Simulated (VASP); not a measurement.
Method: r2SCAN meta-GGA, VASP's PBE PAW potentials (set 64) (plane waves; VASP 6.6.1).

VASP ran on this input.

**INCAR**
```
ALGO = Normal
DIPOL = 0.5 0.5 0.5
EDIFF = 1E-6
ENCUT = 400
IDIPOL = 3
ISMEAR = 1
LASPH = .True.
LCHARG = .False.
LDIPOL = .True.
LMAXMIX = 4
LMIXTAU = .True.
LORBIT = 11
LREAL = .False.
LVHAR = .True.
LWAVE = .False.
METAGGA = R2SCAN
NELM = 100
NELMIN = 4
PREC = Normal
SIGMA = 0.1
SYSTEM = Rh(100) slab
```

### POSCAR
```
Rh(100) slab
26.433970
  0.1017805310   0.0000000000   0.0000000000
  0.0000000000   0.1017805310   0.0000000000
  0.0000000000   0.0000000000   1.0000000070
Rh
6
Cartesian
  0.1017805310   0.0508902655   0.3212710663
  0.0508902655   0.0000000000   0.3909705679
  0.0000000000   0.0508902655   0.4635630647
  0.0508902655   0.0000000000   0.5364369422
  0.1017805310   0.0508902655   0.6090294390
  0.0508902655   0.0000000000   0.6787289406
```

File KPOINTS:
```
kpoints
0
gamma
  10 10 1
```

POTCAR, in this order: Rh_pv (PBE.64 set). Program: vasp_std. Read from the step before: WAVECAR.

Output

**OSZICAR**
```
       N       E                     dE             d eps       ncg     rms          rms(c)
DAV:   1    -0.142497250440E+03   -0.14250E+03   -0.54426E-06  1940   0.153E-02    0.206E-03
DAV:   2    -0.142497250703E+03   -0.26380E-06   -0.12799E-06  1374   0.108E-02    0.370E-03
DAV:   3    -0.142497249844E+03    0.85947E-06   -0.91521E-07  1282   0.984E-03    0.240E-03
DAV:   4    -0.142497249435E+03    0.40873E-06   -0.75251E-07  1340   0.620E-03
   1 F= -.14249725E+03 E0= -.14249907E+03  d E =0.546264E-02
```

### OUTCAR
```
------------------------ aborting loop because EDIFF is reached ----------------------------------------
  FORCE on cell =-STRESS in cart. coord.  units (eV):
  Direction    XX          YY          ZZ          XY          YZ          ZX
  --------------------------------------------------------------------------------------
  Total       -3.8430637     -3.8430637     -2.3072353      0.0000000      0.0000000      0.0000000
  in kB      -32.1789274    -32.1789274    -19.3190541      0.0000000      0.0000000      0.0000000
  external PRESSURE =     -27.8923030 kB  Pullay stress =       0.0000000 kB
  volume of cell :      191.34
      direct lattice vectors                 reciprocal lattice vectors
     2.690463503  0.000000000  0.000000000     0.371683169  0.000000000  0.000000000
     0.000000000  2.690463503  0.000000000     0.000000000  0.371683169  0.000000000
     0.000000000  0.000000000 26.433970184     0.000000000  0.000000000  0.037830110
 POSITION                                       TOTAL-FORCE (eV/Angst)
 -----------------------------------------------------------------------------------
      0.00000      1.34523      8.49247         0.000000      0.000000      0.236167
      1.34523      0.00000     10.33490        -0.000000      0.000000     -0.056929
      0.00000      1.34523     12.25381         0.000000      0.000000     -0.090562
      1.34523      0.00000     14.18016        -0.000000      0.000000      0.090562
      0.00000      1.34523     16.09907         0.000000      0.000000      0.056929
      1.34523      0.00000     17.94150        -0.000000      0.000000     -0.236167
 -----------------------------------------------------------------------------------
    total drift:                                0.000000      0.000000     -0.000000
  FREE ENERGIE OF THE ION-ELECTRON SYSTEM (eV)
  ---------------------------------------------------
  free  energy   TOTEN  =      -142.4972494352 eV

  energy  without entropy=     -142.5027120777  energy(sigma->0) =     -142.49907032

 total charge

# of ion       s       p       d       tot
------------------------------------------
    1        0.392   6.191   7.144  13.728
    2        0.426   6.304   7.078  13.808
    3        0.423   6.291   7.086  13.801
    4        0.423   6.291   7.086  13.801
    5        0.426   6.304   7.078  13.808
    6        0.392   6.191   7.144  13.728
--------------------------------------------------
tot          2.483  37.574  42.616  82.673
```
(Selected blocks of OUTCAR.)

This is a static run without spin polarization. Its electronic loop converged, but the atoms were held at positions that are not relaxed: forces of up to 0.24 eV/Å remain on the outer layers.

The cell is a thin slab with vacuum, built from Rh (fcc): (100) face.
